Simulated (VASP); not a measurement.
Computed with LDA (Ceperley-Alder, Perdew-Zunger), VASP's LDA PAW potentials (set 64) (plane waves; VASP).

A VASP calculation is set up with these files.

**POSCAR**
```
ZnSe
1
   -0.0000000000     2.6229106535     2.6229106535
    2.6229106535    -0.0000000000     2.6229106535
    2.6229106535     2.6229106535    -0.0000000000
Zn Se
1 1
Direct
  0.0000000000   1.0000000000   1.0000000000
  0.2500000000   0.2500000000   0.2500000000
```

KPOINTS:
```
Automatic mesh
0
Gamma
9 9 9
0 0 0
```

### INCAR
```
SYSTEM = ZnSe
PREC = Accurate
ENCUT = 500
EDIFF = 1E-6
NELM = 100
ALGO = Normal
LREAL = .FALSE.
LASPH = .TRUE.
ISMEAR = 0
SIGMA = 0.05
LMAXMIX = 4
LWAVE = .FALSE.
LCHARG = .FALSE.
IBRION = 2
ISIF = 3
NSW = 40
EDIFFG = -0.02
PSTRESS = 200
```

POTCAR, in this order: Zn Se (LDA.64 set). Program: vasp_std.

Q: Estimate the energy per atom (σ→0) and band gap (on the k-mesh).

A: 
```
Item                               Value
------------------------  --------------
energy per atom (σ→0)     -3.495 eV/atom
band gap (on the k-mesh)         2.09 eV
```

### OSZICAR
```
...
DAV:   6    -0.703297762170E+01    0.32458E+00   -0.80409E-01  1108   0.360E+01    0.568E+00
DAV:   7    -0.699631029017E+01    0.36667E-01   -0.30621E-01   995   0.619E+00    0.221E+00
DAV:   8    -0.699103078120E+01    0.52795E-02   -0.50153E-03  1273   0.138E+00    0.556E-01
DAV:   9    -0.699013120057E+01    0.89958E-03   -0.15760E-03  1040   0.484E-01    0.646E-02
DAV:  10    -0.699012751271E+01    0.36879E-05   -0.19718E-04  1259   0.216E-01    0.333E-02
DAV:  11    -0.699012613811E+01    0.13746E-05   -0.12093E-05  1304   0.743E-02    0.557E-03
DAV:  12    -0.699012623252E+01   -0.94405E-07   -0.17439E-06   601   0.121E-02
   1 F= -.24850733E+01 E0= -.24850733E+01  d E =-.248507E+01
```

The compound is ZnSe in the zinc blende structure. It was relaxed first under an external pressure of 20 GPa, where real ZnSe has already gone over to the rock salt structure. F and E0 in the last line of OSZICAR include the PV term of that pressure; the energy per atom doesn't.
